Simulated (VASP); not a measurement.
Here is the system:

```yaml
crystal:
  lattice:
    - [4.60612, 0.00000, 0.00000]
    - [0.00000, 4.60612, 0.00000]
    - [0.00000, 0.00000, 2.96367]
  atoms:
    - { symbol: Ti, position: [0.00000, 0.00000, 0.00000] }
    - { symbol: Ti, position: [0.50000, 0.50000, 0.50000] }
    - { symbol: O, position: [0.30430, 0.30430, 0.00000] }
    - { symbol: O, position: [0.80430, 0.19570, 0.50000] }
    - { symbol: O, position: [0.19570, 0.80430, 0.50000] }
    - { symbol: O, position: [0.69570, 0.69570, 0.00000] }
```

Calculation: MS2 meta-GGA, VASP's PBE PAW potentials (set 64) (plane waves; VASP 6.6.1). Settings: 520 eV cut-off, 6×6×8 Γ-centred mesh, tetrahedra with Blöchl corrections, potentials Ti_sv O.

**Question.** Tabulate the total density of states up to the conduction-band edge (states/eV per cell) against energy (eV; zero at the valence-band maximum or, without a gap, the Fermi level).

**Answer.** 
```
E (eV) | DOS (states/eV)
    -9.92 |  0.00
    -9.71 |  0.00
    -9.51 |  0.00
    -9.30 |  0.00
    -9.09 |  0.00
    -8.98 |  0.00
    -8.77 |  0.00
    -8.56 |  0.00
    -8.35 |  0.00
    -8.14 |  0.00
    -7.93 |  0.00
    -7.72 |  0.00
    -7.52 |  0.00
    -7.31 |  0.00
    -7.20 |  0.00
    -6.99 |  0.00
    -6.78 |  0.00
    -6.57 |  0.00
    -6.36 |  0.00
    -6.15 |  0.00
    -5.94 |  0.00
    -5.73 | # 0.15
    -5.63 | ## 0.60
    -5.42 | ###### 1.64
    -5.21 | ######## 2.17
    -5.00 | ################### 5.05
    -4.79 | ###################### 6.07
    -4.58 | ######################## 6.44
    -4.37 | ######################### 6.75
    -4.16 | ######################### 6.66
    -3.95 | ############# 3.65
    -3.85 | ############ 3.33
    -3.64 | ############### 4.01
    -3.43 | ############### 4.05
    -3.22 | ############## 3.75
    -3.01 | ############### 4.15
    -2.80 | ################### 5.22
    -2.59 | ####################### 6.28
    -2.38 | ################ 4.39
    -2.17 | ################### 5.09
    -2.07 | ##################### 5.78
    -1.86 | ###################### 5.84
    -1.65 | ##################### 5.59
    -1.44 | ############### 4.00
    -1.23 | ################### 5.19
    -1.02 | ###################### 5.86
    -0.81 | ############## 3.87
    -0.60 | ###### 1.54
    -0.39 | ### 0.87
    -0.29 | ## 0.63
    -0.08 | # 0.20
     0.13 |  0.00
     0.34 |  0.00
     0.55 |  0.00
     0.76 |  0.00
     0.97 |  0.00
     1.18 |  0.00
     1.39 |  0.00
     1.49 |  0.00
     1.70 |  0.00
     1.91 |  0.00
     2.12 |  0.00
```
The conduction band begins at 2.19 eV. It is left out because the run held only four empty bands, too few for its density of states. Within 2 eV below the valence-band maximum the largest weight inside VASP's projection spheres is O p.

The compound is TiO2 in the rutile structure. It was relaxed first.
